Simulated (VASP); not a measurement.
The system is Zr2CrN2.

```xyz
5
Lattice="3.6319 0.0000 0.0000 -1.8159 3.1453 0.0000 0.0000 0.0000 6.0718" Properties=species:S:1:pos:R:3 pbc="T T T"
Zr    1.8159    1.0484    4.4491
Zr    0.0000    2.0969    1.6227
Cr    0.0000    0.0000    0.0000
N     0.0000    2.0969    3.8597
N     1.8159    1.0484    2.2122
```

The cell was built by a generator and needn't be a form met in nature.

| Property | Result |
| --- | --- |
| Program | VASP 6.6.1 |
| Task | relaxation of cell and atoms |
| Functional | PBE |
| Potentials or basis | VASP PAW PBE potentials, release 64 (Zr_sv, Cr_pv, N) |
| Cutoff | 520 eV |
| k mesh | 4 × 4 × 3 |
| Occupations | gaussian, width 0.15 eV |
| Spin | collinear spin, ferromagnetic start |
| Starting moments | [0.0, 0.0, 3.0, 0.0, 0.0] μB |

At the start: pressure 20.2 GPa; volume 13.87 Å³/atom.

Task: Where does the relaxation end?

Result: Over 14 steps the energy falls by 198.3 meV/atom and the volume is 15.78 Å³/atom (+13.8 %); space group P-3m1 (No. 164, to 0.05 Å); moment 0.20 μB per cell.

Step by step:
```csv
step,energy change (eV),largest force (eV/Å),pressure (GPa),volume (Å³)
1,0.0000,3.3345,20.16,69.36
2,0.3083,1.9000,-19.60,88.36
3,-0.1207,2.2595,-5.12,75.93
4,-0.1383,2.1672,-8.28,77.90
5,-0.7885,0.4011,0.70,76.05
6,-0.7997,0.5181,2.09,75.76
7,-0.8533,0.5554,0.32,77.52
8,-0.8635,0.5844,-1.88,79.32
9,-0.9434,0.4830,-0.16,78.54
10,-0.9469,0.4521,0.56,78.43
11,-0.9509,0.4119,1.75,78.22
12,-0.9648,0.4166,3.14,77.79
13,-0.9878,0.1818,1.78,78.45
14,-0.9916,0.0673,0.40,78.91
```

Final structure:
```xyz
5
Lattice="3.5346 0.0000 0.0000 -1.7673 3.0611 0.0000 0.0000 0.0000 7.2935" Properties=species:S:1:pos:R:3 pbc="T T T"
Zr    1.7673    1.0204    5.0095
Zr    0.0000    2.0407    2.2840
Cr    1.7673    3.0611    0.0000
N     0.0000    2.0407    4.5635
N     1.7673    1.0204    2.7300
```

Caveat: the k mesh is coarse (spacing up to 0.50 Å⁻¹), so the values aren't converged; the relaxation stopped at a loose force limit of 0.08 eV/Å, so its end isn't a converged minimum.

Timing: the PBE cell relaxation behind this (5 atoms in its input) needed 4.2 min on one MPI rank of Intel Xeon 6975P-C (Granite Rapids). Command: `mpirun -np 1 vasp_std > vasp.out`. The host was shared with other jobs, which can slow a run.
